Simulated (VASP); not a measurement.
Calculation: PBE GGA with spin-orbit coupling, VASP's PBE PAW potentials (set 64) (plane waves; VASP).

VASP input:

**KPOINTS_OPT**
```
k-points along high-symmetry lines
10
Line-mode
Reciprocal
  0.000000   0.000000   0.000000 ! GAMMA
 -0.500000  -0.500000   0.000000 ! X

 -0.500000  -0.500000   0.000000 ! X
 -0.375000  -0.375000   0.250000 ! U

 -0.375000   0.000000   0.375000 ! K
  0.000000   0.000000   0.000000 ! GAMMA

  0.000000   0.000000   0.000000 ! GAMMA
  0.000000   0.000000   0.500000 ! L

  0.000000   0.000000   0.500000 ! L
 -0.500000  -0.250000   0.250000 ! W

 -0.500000  -0.250000   0.250000 ! W
 -0.500000  -0.500000   0.000000 ! X
```

**INCAR**
```
# general
SYSTEM         =  ZnSe
PREC           =  Accurate
ENCUT          =  300
LREAL          =  .False.
LASPH          =  .True.

# electronic loop
EDIFF          =  1E-6
NELM           =  100
ALGO           =  Normal
LMAXMIX        =  4

# smearing
ISMEAR         =  0
SIGMA          =  0.01

# functional
GGA            =  PE
GGA_COMPAT     =  .False.

# spin
MAGMOM         =  6*0.0
LSORBIT        =  .True.
LNONCOLLINEAR  =  .True.

# ions
ISIF           =  2

# output
LWAVE          =  .False.
LCHARG         =  .False.
LORBIT         =  11
```

POSCAR:
```
ZnSe
4.0056820
  0.0000000000   0.7071068048   0.7071068048
  0.7071068048   0.0000000000   0.7071068048
  0.7071068048   0.7071068048   0.0000000000
Zn Se
1 1
Cart
  0.0000000000   0.0000000000   0.0000000000
  1.0606602072   1.0606602072   1.0606602072
```

File KPOINTS:
```
Automatic mesh
0
gamma
  5 5 5
0 0 0
```

POTCAR, in this order: Zn Se (PBE.64 set). Program: vasp_ncl.

Output

### OSZICAR
```
       N       E                     dE             d eps       ncg     rms          rms(c)
DAV:   1     0.913394310526E+02    0.91339E+02   -0.61735E+03   728   0.106E+03
DAV:   2     0.125724769535E+01   -0.90082E+02   -0.86776E+02   796   0.258E+02
DAV:   3    -0.621161810207E+01   -0.74689E+01   -0.74252E+01   840   0.815E+01
DAV:   4    -0.631442849114E+01   -0.10281E+00   -0.10273E+00   808   0.101E+01
DAV:   5    -0.631498569481E+01   -0.55720E-03   -0.55713E-03   798   0.693E-01    0.503E+00
DAV:   6    -0.603383713931E+01    0.28115E+00   -0.58202E-01  1024   0.278E+01    0.374E+00
DAV:   7    -0.602154395529E+01    0.12293E-01   -0.30591E-01   782   0.450E+00    0.157E+00
DAV:   8    -0.602191611469E+01   -0.37216E-03   -0.68474E-03   774   0.124E+00    0.610E-01
DAV:   9    -0.602212505401E+01   -0.20894E-03   -0.12775E-03   892   0.703E-01    0.278E-01
DAV:  10    -0.602224882072E+01   -0.12377E-03   -0.24695E-04   756   0.134E-01    0.594E-02
DAV:  11    -0.602231470597E+01   -0.65885E-04   -0.87433E-05   806   0.214E-01    0.151E-02
DAV:  12    -0.602232389750E+01   -0.91915E-05   -0.37993E-05   792   0.133E-01    0.417E-03
DAV:  13    -0.602232528707E+01   -0.13896E-05   -0.60714E-06   792   0.222E-02    0.252E-03
DAV:  14    -0.602232548291E+01   -0.19583E-06   -0.48804E-07   556   0.920E-03
   1 F= -.60223255E+01 E0= -.60223255E+01  d E =-.382581E-25  mag=    -0.0000     0.0000    -0.0000
       N       E                     dE             ncg
       N       E                     dE             ncg
       N       E                     dE             ncg
       N       E                     dE             ncg
       N       E                     dE             ncg
```

**OUTCAR**
```
------------------------ aborting loop because EDIFF is reached ----------------------------------------
  FORCE on cell =-STRESS in cart. coord.  units (eV):
  Direction    XX          YY          ZZ          XY          YZ          ZX
  --------------------------------------------------------------------------------------
  Total        0.6965621      0.6965621      0.6965621      0.0000000      0.0000000      0.0000000
  in kB       24.5559065     24.5559065     24.5559065      0.0000000      0.0000000      0.0000000
  external PRESSURE =      24.5559065 kB  Pullay stress =       0.0000000 kB
  volume of cell :       45.45
      direct lattice vectors                 reciprocal lattice vectors
     0.000000000  2.832445000  2.832445000    -0.176525934  0.176525934  0.176525934
     2.832445000  0.000000000  2.832445000     0.176525934 -0.176525934  0.176525934
     2.832445000  2.832445000  0.000000000     0.176525934  0.176525934 -0.176525934
  FREE ENERGIE OF THE ION-ELECTRON SYSTEM (eV)
  ---------------------------------------------------
  free  energy   TOTEN  =        -6.0223254829 eV

  energy  without entropy=       -6.0223254829  energy(sigma->0) =       -6.02232548

 total charge

# of ion       s       p       d       tot
------------------------------------------
    1        0.533   0.450   9.779  10.761
    2        1.434   2.433   0.030   3.898
--------------------------------------------------
tot          1.967   2.883   9.809  14.659

 magnetization (x)

# of ion       s       p       d       tot
------------------------------------------
    1       -0.000  -0.000  -0.000  -0.000
    2        0.000   0.000   0.000   0.000
--------------------------------------------------
tot         -0.000  -0.000  -0.000  -0.000

 magnetization (y)

# of ion       s       p       d       tot
------------------------------------------
    1        0.000  -0.000   0.000  -0.000
    2        0.000   0.000  -0.000   0.000
--------------------------------------------------
tot          0.000  -0.000  -0.000  -0.000

 magnetization (z)

# of ion       s       p       d       tot
------------------------------------------
    1        0.000   0.000   0.000   0.000
    2        0.000   0.000   0.000   0.000
--------------------------------------------------
tot          0.000   0.000   0.000   0.000

 Ion:    1  E_soc:     -0.0085194

 Ion:    2  E_soc:     -0.0362535
```
(Selected blocks of OUTCAR.)

At this cut-off the stress carries a Pulay error, which pulls relaxed volumes low.

The structure comes from a computed database's ZnSe entry; how it stands against other phases isn't given here. The cell was not relaxed at this level. The run is one of a series of settings (GGA_COMPAT = .FALSE., LNONCOLLINEAR = .TRUE., LSORBIT = .TRUE., MAGMOM = 0.0 0.0 0.0 0.0 0.0 0.0, program vasp_ncl against the base run), some of them coarse on purpose.
